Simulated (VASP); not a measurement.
Input:

```
CELL_PARAMETERS angstrom
      3.52381    -2.00956    -0.05514
      3.52381     2.00956    -0.05514
      2.42948     0.00000     3.24903
ATOMIC_POSITIONS crystal
  Sb 0.25023 0.25023 0.25023
  Sb 0.74977 0.74977 0.74977
```

Method: LDA (Ceperley-Alder, Perdew-Zunger), VASP's LDA PAW potentials (set 64) (plane waves; VASP). Numerical set-up: 500 eV cut-off, 11×11×11 Γ-centred mesh, first-order Methfessel-Paxton smearing of 0.10 eV, potentials Sb.

Energy and stress use the plane-wave basis of the starting cell.

Q: The ions, cell shape and volume at an external pressure of 30.0 GPa are relaxed. Which structure does the run end with?

A: 
```
CELL_PARAMETERS angstrom
      3.47257    -1.96518    -0.04513
      3.47257     1.96518    -0.04513
      2.40240     0.00000     3.18608
ATOMIC_POSITIONS crystal
  Sb 0.24994 0.24994 0.24994
  Sb 0.75006 0.75006 0.75006
```
Space group R-3m (166), at a tolerance of 0.03 Å.

Q: How do energy and volume change from the first to the last step?

A: The energy (σ→0) changes by +203.8 meV/atom and the volume by -5.7 %, in 9 ionic steps.

The cell descends from the a7 structure of Sb, but with the atoms at almost exactly 1/4 and 3/4 the pairing of layers that marks a7 is gone, which leaves a slightly distorted simple cubic lattice. Real antimony takes other structures at this pressure, so this is a hypothetical phase, reached because a local relaxation stays near its starting structure. This run relaxes it under an external pressure of 30 GPa. Symmetry was kept, so distortions that lower it aren't found.
